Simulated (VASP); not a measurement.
# LuP in VASP: further runs

LuP is run at these levels: r2SCAN, PBE; tasks: single point.

Program: VASP 6.6.1. These are calculated values, not measurements. Logs are shortened: lines on timing, memory, paths and dates and some standing lists are left out, and cuts for length are marked.

### 1 The cell of the first run

It takes space group Imm2 (No. 44, orthorhombic). Conventional cell: a = 4.243 Å, b = 4.437 Å, c = 6.137 Å, α = 90.00°, β = 90.00°, γ = 90.00°. Within 3.5 Å of Lu (site symmetry mm2) lie 4 P at 2.65 to 2.67 Å. Within 3.5 Å of P (site symmetry mm2) lie 4 Lu at 2.65 to 2.67 Å.

### 2 Single point, r2SCAN (shear xy strain +4.5%)

Input file POSCAR:

```
LuP
1.0
    0.0685865223      3.0687482029      3.0687482029
    3.0687482029      0.0685865223      3.0687482029
    3.1373347253      3.1373347253      0.0000000001
Lu P
1 1
Direct
    0.0044177087      0.0044177087     -0.0044177087
    0.2455822913      0.2455822913      0.2544177087
```

Input file INCAR.step1:

```
SYSTEM = LuP
PREC = Accurate
ENCUT = 520
ISMEAR = 0
SIGMA = 0.01
LREAL = .False.
LASPH = .True.
NELM = 100
NBANDS = 22
GGA = PE
ALGO = Normal
EDIFF = 1E-4
LWAVE = .True.
LCHARG = .False.
```

Input file INCAR.step2:

```
SYSTEM = LuP
PREC = Accurate
ENCUT = 520
EDIFF = 1E-6
ISMEAR = 0
SIGMA = 0.01
LREAL = .False.
LASPH = .True.
NELM = 100
ALGO = Normal
ISIF = 2
LWAVE = .False.
LCHARG = .False.
METAGGA = R2SCAN
LMIXTAU = .True.
NBANDS = 22
ISTART = 1
```

Input file KPOINTS:

```
Automatic mesh
0
Gamma
  8 8 8
  0 0 0
```

Potentials or basis: VASP PAW PBE potentials, release 64 (Lu, P).

Launch:

```bash
$ cat potpaw_PBE.64/Lu/POTCAR potpaw_PBE.64/P/POTCAR > POTCAR
$ cp INCAR.step1 INCAR
$ mpirun -np 1 vasp_std > vasp.out
$ cp INCAR.step2 INCAR
$ mpirun -np 1 vasp_std > vasp.out
```

OUTCAR:

```text
SYSTEM = LuP
   PREC = Accurate
   ENCUT = 520
   EDIFF = 1E-6
   ISMEAR = 0
   LREAL = .False.
   LASPH = .True.
   NELM = 100
   ISIF = 2
   METAGGA = R2SCAN
   ISTART = 1

 ion  position               nearest neighbor table
   1  0.004  0.004  0.996-   2 2.65   2 2.65   2 2.67   2 2.67
   2  0.246  0.246  0.254-   1 2.65   1 2.65   1 2.67   1 2.67

  LATTYP: Found a body centered orthorhombic cell.
 ALAT       =     4.2428693380
 B/A-ratio  =     1.0457218841
 C/A-ratio  =     1.4465438166

  Lattice vectors:

 A1 = (   3.0687482030,   0.0685865224,  -3.0687482028)
 A2 = (  -3.0687482029,  -0.0685865223,  -3.0687482029)
 A3 = (   0.0685865223,   3.0687482029,   3.0687482029)

Analysis of symmetry for initial positions (statically):
=====================================================================
 Subroutine PRICEL returns:
 Original cell was already a primitive cell.

 Routine SETGRP: Setting up the symmetry group for a
 body centered orthorhombic supercell.

 Subroutine GETGRP returns: Found  4 space group operations
 (whereof  4 operations were pure point group operations)
 out of a pool of  8 trial point group operations.

The static configuration has the point symmetry C_2v.

Analysis of symmetry for dynamics (positions and initial velocities):
=====================================================================
 Subroutine PRICEL returns:
 Original cell was already a primitive cell.

 Routine SETGRP: Setting up the symmetry group for a
 body centered orthorhombic supercell.

 Subroutine GETGRP returns: Found  4 space group operations
 (whereof  4 operations were pure point group operations)
 out of a pool of  8 trial point group operations.

The dynamic configuration has the point symmetry C_2v.

 Subroutine INISYM returns: Found  4 space group operations
 (whereof  4 operations are pure point group operations),
 and found     1 'primitive' translations

----------------------------------------------------------------------------------------

                                     Primitive cell

  volume of cell :      57.7693

  direct lattice vectors                    reciprocal lattice vectors
     0.068586522  3.068748203  3.068748203    -0.166657685  0.166657685  0.162932886
     3.068748203  0.068586522  3.068748203     0.166657685 -0.166657685  0.162932886
[... 80 lines left out ...]
   LNONCOLLINEAR =      F non collinear calculations
   LSORBIT =      F    spin-orbit coupling
   LASPH  =      T    aspherical Exc in radial PAW
   ENCUT  =  520.0 eV  38.22 Ry    6.18 a.u.   8.07  8.07  8.25*2*pi/ulx,y,z
   NELM   =    100;   NELMIN=  2; NELMDL=  0     # of ELM steps
   EDIFF  = 0.1E-05   stopping-criterion for ELM
   LREAL  =      F    real-space projection
   EDIFFG = 0.1E-04   stopping-criterion for IOM
   NSW    =      0    number of steps for IOM
   IBRION =     -1    ionic relax: 0-MD 1-quasi-New 2-CG
   NFREE  =      0    steps in history (QN), initial steepest desc. (CG)
   ISIF   =      2    stress and relaxation
   ISYM   =      2    0-nonsym 1-usesym 2-fastsym
   POTIM  = 0.5000    time-step for ionic-motion
   TEBEG  =    0.0;   TEEND  =   0.0 temperature during run
   PSTRESS=    0.0 pullay stress
   NELECT =      30.0000    total number of electrons
   NUPDOWN=      -1.0000    fix difference up-down
   EMIN   =  10.00;   EMAX   =-10.00  energy-range for DOS
   EFERMI =   0.00;   METHOD = LEGACY
   ISMEAR =     0;   SIGMA  =   0.01  broadening in eV -4-tet -1-fermi 0-gaus
   EFERMI_NEDOS =   21; number of points for ismear=-14 and -15
   IALGO  =     38    algorithm
   IMIX   =      4    mixing-type and parameters
     AMIX     =   0.40;   BMIX     =  1.00
     AMIX_MAG =   1.60;   BMIX_MAG =  1.00
  volume/ion in A,a.u.               =      28.88       194.92
  Fermi-wavevector in a.u.,A,eV,Ry     =   1.315880  2.486653 23.559039  1.731540
  Thomas-Fermi vector in A             =   2.446032
   LORBIT       =      0    0 simple, 1 ext, 2 COOP (PROOUT), +10 PAW based schemes
   METAGGA = R2SCAN    functional components
   LHFCALC =     F    Hartree Fock is set to
   AEXX    =    0.0000 exact exchange contribution
   IVDW    =     0    specifies the selected vdW correction
   LEPSILON=     F    determine dielectric tensor
   LRPA    =     F    only Hartree local field effects (RPA)
 non-spin polarized calculation
 Gauss-broadening in eV      SIGMA  =   0.01
  energy-cutoff  :      520.00
  volume of cell :       57.77
 maximum number of plane-waves:      1576
   NGX = 17   NGY = 17   NGZ = 17

 number of electron      29.9999995 magnetization

 Free energy of the ion-electron system (eV)
  ---------------------------------------------------
  ext. energy  EPLUGINS =         0.00000000
  ---------------------------------------------------
  free energy    TOTEN  =       -49.51050075 eV

  energy without entropy =      -49.51050075  energy(sigma->0) =      -49.51050075

 E-fermi :   1.1113     XC(G=0):  -9.7302

 val. band max:        0.9759544726   @ k =   0.5000   0.5000  -0.0000
 cond. band min:       2.8058452623   @ k =   0.5000   0.5000  -0.0000
 fundamental gap:      1.8298907897
 Fermi energy:         1.1113233916

 k-point     1 :       0.0000    0.0000    0.0000
  band No.  band energies     occupation
      1     -55.7651      2.00000
      2     -25.7729      2.00000
      3     -25.7697      2.00000
      4     -25.7658      2.00000
      5      -8.4596      2.00000
      6      -2.9665      2.00000
[... 589 lines left out ...]
     21       8.7899      0.00000
     22       9.7567      0.00000

 [... further k-points ...]

------------------------ aborting loop because EDIFF is reached ----------------------------------------

  FORCE on cell =-STRESS in cart. coord.  units (eV):
  Direction    XX          YY          ZZ          XY          YZ          ZX
  --------------------------------------------------------------------------------------
  -------------------------------------------------------------------------------------
  Total        0.0841478      0.0841478      0.0340897     -0.3003236     -0.0000000     -0.0000000
  in kB        2.3337611      2.3337611      0.9454468     -8.3292001     -0.0000000     -0.0000000
  external PRESSURE =       1.8709896 kB  Pullay stress =       0.0000000 kB

 VOLUME and BASIS-vectors are now :
 -----------------------------------------------------------------------------
  energy-cutoff  :      520.00
  volume of cell :       57.77
      direct lattice vectors                 reciprocal lattice vectors
     0.068586522  3.068748203  3.068748203    -0.166657685  0.166657685  0.162932886
     3.068748203  0.068586522  3.068748203     0.166657685 -0.166657685  0.162932886
     3.137334725  3.137334725  0.000000000     0.159370945  0.159370945 -0.162932886

 POSITION                                       TOTAL-FORCE (eV/Angst)
 -----------------------------------------------------------------------------------
      3.13733      3.13733      0.02711        -0.000000     -0.000000      0.002890
      1.56867      1.56867      1.50726         0.000000      0.000000     -0.002890
 -----------------------------------------------------------------------------------
    total drift:                               -0.000021     -0.000021     -0.005757

  FREE ENERGIE OF THE ION-ELECTRON SYSTEM (eV)
  ---------------------------------------------------
  free  energy   TOTEN  =       -49.5105007528 eV

  energy  without entropy=      -49.5105007528  energy(sigma->0) =      -49.51050075
```

OUTCAR.step1:

```text
SYSTEM = LuP
   PREC = Accurate
   ENCUT = 520
   ISMEAR = 0
   LREAL = .False.
   LASPH = .True.
[... 823 lines left out ...]
      3.13733      3.13733      0.02711        -0.000000     -0.000000      0.019694
      1.56867      1.56867      1.50726         0.000000      0.000000     -0.019694
 -----------------------------------------------------------------------------------
    total drift:                               -0.000034     -0.000034      0.000669

  FREE ENERGIE OF THE ION-ELECTRON SYSTEM (eV)
  ---------------------------------------------------
  free  energy   TOTEN  =       -11.9562438313 eV

  energy  without entropy=      -11.9562438313  energy(sigma->0) =      -11.95624383
```

It took 3.8 min on 1 thread of Intel Xeon 6975P-C (Granite Rapids), shared host; peak memory 0.28 GiB.

Results:

```yaml
Free_energy: -49.5105 eV
Pressure: 0.2 GPa
Band_gap_on_the_k_mesh: 1.83 eV
```

Forces in eV/Å, atoms in the order of the input:
```
Lu   0.000  0.000  0.003
P    0.000  0.000 -0.003
```

Caveat: the cell differs from its parent crystal (shear xy strain +4.5%); the PAW data sets were made with another functional, which shifts forces and pressure a little; spin-orbit coupling is left out, which moves the levels of the heavy elements. A k mesh can miss the band edges.

### 3 Single point, PBE (epitaxial xy strain +0.5%)

Input file INCAR:

```
SYSTEM = LuP
  PREC = Accurate
  ENCUT = 520
  EDIFF = 1E-6
  ISMEAR = -1
  SIGMA = 0.02
  LREAL = .False.
  LASPH = .True.
  NELM = 100
  ALGO = Normal
  ISIF = 2
  LWAVE = .False.
  LCHARG = .True.
  GGA = PE
  LELF = .True.
  LVHAR = .True.
  NBANDS = 22
```

KPOINTS is that of step 2.

Input file POSCAR:

```
LuP
1.0
    0.0000000000      3.0825575698      3.0450913459
    3.0825575698      0.0000000000      3.0450913459
    3.0825575698      3.0825575698      0.0000000000
Lu P
1 1
Direct
    0.0000000000      0.0000000000      0.0000000000
    0.2500000000      0.2500000000      0.2500000000
```

Potentials or basis: VASP PAW PBE potentials, release 64 (Lu, P).

Launch:

```bash
$ cat potpaw_PBE.64/Lu/POTCAR potpaw_PBE.64/P/POTCAR > POTCAR
$ mpirun -np 1 vasp_std > vasp.out
```

Run time: 45 s. Hardware: 1 thread of Intel Xeon 6975P-C (Granite Rapids), shared host; peak memory 0.23 GiB.

It converged, with:

| Quantity | Value |
| --- | --- |
| Free energy | -11.9620 eV |
| Pressure | 0.8 GPa |
| Band gap on the k mesh | 1.64 eV |

Stress tensor (GPa, compression positive):
```
0.77 0.00 0.00
0.00 0.77 0.00
0.00 0.00 0.87
```

Levels at points of the mesh, in eV from the valence-band top:
| k point | band 12 | band 13 | band 14 | band 15 | band 16 | band 17 | band 18 | band 19 |
| --- | --- | --- | --- | --- | --- | --- | --- | --- |
| (0.00, 0.00, 0.00) | -3.75 | -0.75 | -0.75 | -0.73 | 3.05 | 3.78 | 3.87 | 7.52 |
| (0.50, 0.00, 0.00) | -3.75 | -2.14 | -0.48 | -0.43 | 3.65 | 4.23 | 4.24 | 5.50 |
| (0.50, 0.50, 0.00) | -3.74 | -2.37 | -0.05 | -0.05 | 1.67 | 3.28 | 5.12 | 5.12 |
| (0.50, 0.00, 0.50) | -3.74 | -2.41 | -0.02 | 0.00 | 1.64 | 3.28 | 5.10 | 5.11 |

Caveat: the cell differs from its parent crystal (epitaxial xy strain +0.5%); spin-orbit coupling is left out, which moves the levels of the heavy elements.

### 4 Single point, r2SCAN (epitaxial xy strain +0.5%)

POSCAR is that of step 3.

Input file INCAR.step1:

```
ALGO = Normal ; EDIFF = 1E-4
ENCUT = 520 ; GGA = PE
ISMEAR = 0 ; LASPH = T
LCHARG = F ; LREAL = F
LWAVE = T ; NBANDS = 22
NELM = 100 ; PREC = Accurate
SIGMA = 0.01
```

Input file INCAR.step2:

```
ALGO = Normal ; EDIFF = 1E-6
ENCUT = 520 ; ISIF = 2
ISMEAR = 0 ; ISTART = 1
LASPH = T ; LCHARG = F
LMIXTAU = T ; LREAL = F
LWAVE = F ; METAGGA = R2SCAN
NBANDS = 22 ; NELM = 100
PREC = Accurate ; SIGMA = 0.01
```

Input file KPOINTS:

```
k-points
0
Gamma
  8 8 8
```

Potentials or basis: VASP PAW PBE potentials, release 64 (Lu, P).

Launch:

```bash
$ cat potpaw_PBE.64/Lu/POTCAR potpaw_PBE.64/P/POTCAR > POTCAR
$ cp INCAR.step1 INCAR
$ mpirun -np 1 vasp_std > vasp.out
$ cp INCAR.step2 INCAR
$ mpirun -np 1 vasp_std > vasp.out
```

OUTCAR:

```text
EDIFF = 1E-6
   ENCUT = 520
   ISIF = 2
   ISMEAR = 0
   ISTART = 1
   LASPH = T
   LREAL = F
   METAGGA = R2SCAN
   NELM = 100
   PREC = Accurate

 ion  position               nearest neighbor table
   1  0.000  0.000  0.000-   2 2.66   2 2.66   2 2.66   2 2.66
   2  0.250  0.250  0.250-   1 2.66   1 2.66   1 2.66   1 2.66

  LATTYP: Found a body centered tetragonal cell.
 ALAT       =     4.3593947220
 C/A-ratio  =     1.3970248349

  Lattice vectors:

 A1 = (   0.0000000000,  -3.0825575698,  -3.0450913459)
 A2 = (   0.0000000000,   3.0825575698,  -3.0450913459)
 A3 = (   3.0825575698,   0.0000000000,   3.0450913459)

Analysis of symmetry for initial positions (statically):
=====================================================================
 Subroutine PRICEL returns:
 Original cell was already a primitive cell.

 Routine SETGRP: Setting up the symmetry group for a
 body centered tetragonal supercell.

 Subroutine GETGRP returns: Found  8 space group operations
 (whereof  8 operations were pure point group operations)
 out of a pool of 16 trial point group operations.

[... 153 lines left out ...]

 Free energy of the ion-electron system (eV)
  ---------------------------------------------------
  ext. energy  EPLUGINS =         0.00000000
  ---------------------------------------------------
  free energy    TOTEN  =       -49.51618937 eV

  energy without entropy =      -49.51618937  energy(sigma->0) =      -49.51618937

 E-fermi :   1.0083     XC(G=0):  -9.7212

 val. band max:        0.8474429398   @ k =   0.5000   0.0000   0.5000
 cond. band min:       2.7952498966   @ k =   0.5000   0.0000   0.5000
 fundamental gap:      1.9478069568
 Fermi energy:         1.0082672432

 k-point     1 :       0.0000    0.0000    0.0000
  band No.  band energies     occupation
      1     -55.7779      2.00000
      2     -25.7866      2.00000
      3     -25.7800      2.00000
      4     -25.7799      2.00000
      5      -8.4669      2.00000
      6      -2.9789      2.00000
[... 589 lines left out ...]
     21       8.5400      0.00000
     22      10.0000      0.00000

 [... further k-points ...]
[... 5 lines left out ...]
  --------------------------------------------------------------------------------------
  -------------------------------------------------------------------------------------
  Total        0.0630784      0.0630784      0.0922433      0.0000000     -0.0000000      0.0000000
  in kB        1.7463793      1.7463793      2.5538351      0.0000000     -0.0000000      0.0000000
  external PRESSURE =       2.0155312 kB  Pullay stress =       0.0000000 kB

 VOLUME and BASIS-vectors are now :
 -----------------------------------------------------------------------------
  energy-cutoff  :      520.00
  volume of cell :       57.87
      direct lattice vectors                 reciprocal lattice vectors
     0.000000000  3.082557570  3.045091346    -0.162202972  0.162202972  0.164198687
     3.082557570  0.000000000  3.045091346     0.162202972 -0.162202972  0.164198687
     3.082557570  3.082557570  0.000000000     0.162202972  0.162202972 -0.164198687

 POSITION                                       TOTAL-FORCE (eV/Angst)
 -----------------------------------------------------------------------------------
      0.00000      0.00000      0.00000         0.000000      0.000000     -0.000000
      1.54128      1.54128      1.52255        -0.000000     -0.000000      0.000000
 -----------------------------------------------------------------------------------
    total drift:                                0.000000      0.000000      0.000000

  FREE ENERGIE OF THE ION-ELECTRON SYSTEM (eV)
  ---------------------------------------------------
  free  energy   TOTEN  =       -49.5161893713 eV

  energy  without entropy=      -49.5161893713  energy(sigma->0) =      -49.51618937
```

OSZICAR.step1:

```text
N       E                     dE             d eps       ncg     rms          rms(c)
DAV:   1     0.147562584280E+03    0.14756E+03   -0.12272E+04  3472   0.424E+03
DAV:   2     0.513632268851E+00   -0.14705E+03   -0.13912E+03  2936   0.492E+02
DAV:   3    -0.123749805950E+02   -0.12889E+02   -0.12731E+02  3066   0.879E+01
DAV:   4    -0.129594890876E+02   -0.58451E+00   -0.58212E+00  3850   0.171E+01
DAV:   5    -0.129750767528E+02   -0.15588E-01   -0.15585E-01  3366   0.259E+00    0.662E+00
DAV:   6    -0.119983818604E+02    0.97669E+00   -0.16914E+00  4506   0.370E+01    0.366E+00
DAV:   7    -0.119571548717E+02    0.41227E-01   -0.71078E-01  3106   0.438E+00    0.175E+00
DAV:   8    -0.119611337247E+02   -0.39789E-02   -0.70983E-02  4066   0.317E+00    0.373E-01
DAV:   9    -0.119615764987E+02   -0.44277E-03   -0.46451E-03  4128   0.944E-01    0.171E-01
DAV:  10    -0.119617869836E+02   -0.21048E-03   -0.85416E-04  4092   0.333E-01    0.699E-02
DAV:  11    -0.119619562139E+02   -0.16923E-03   -0.35468E-04  2968   0.176E-01    0.291E-02
DAV:  12    -0.119619489727E+02    0.72413E-05   -0.24502E-05  1880   0.924E-02
   1 F= -.11961949E+02 E0= -.11961949E+02  d E =-.157724E-33
```

It took 2 min on 1 thread of Intel Xeon 6975P-C (Granite Rapids), shared host; peak memory 0.23 GiB.

Results:

```
Free energy            : -49.5162 eV
Pressure               : 0.2 GPa
Band gap on the k mesh : 1.95 eV
```

Stress tensor (GPa, compression positive):
```
0.17 0.00 0.00
0.00 0.17 0.00
0.00 0.00 0.26
```

Caveat: the cell differs from its parent crystal (epitaxial xy strain +0.5%); the PAW data sets were made with another functional, which shifts forces and pressure a little; spin-orbit coupling is left out, which moves the levels of the heavy elements. A k mesh can miss the band edges.

### 5 The runs side by side

| level | cell | smearing | gap on the mesh (eV) | pressure (GPa) |
| --- | --- | --- | --- | --- |
| r2SCAN | a = 4.340, b = 4.340, c = 4.437 Å, angles 59.3, 59.3, 58.5°, 2 atoms | gaussian 0.01 eV | 1.83 | 0.2 |
| PBE | a = 4.333, b = 4.333, c = 4.359 Å, angles 59.8, 59.8, 60.4°, 2 atoms | fermi-dirac 0.02 eV | 1.64 | 0.8 |
| r2SCAN | a = 4.333, b = 4.333, c = 4.359 Å, angles 59.8, 59.8, 60.4°, 2 atoms | gaussian 0.01 eV | 1.95 | 0.2 |

Alike in all rows: task single point; potentials or basis VASP PAW PBE potentials, release 64 (Lu, P); no spin polarisation; k mesh 8 × 8 × 8; cutoff (eV) 520.

Caveats: spin-orbit coupling is left out, which moves the levels of the heavy elements; the PAW data sets were made with another functional, which shifts forces and pressure a little (at least some runs).

Absolute energies hang on the potentials; compare differences alone.
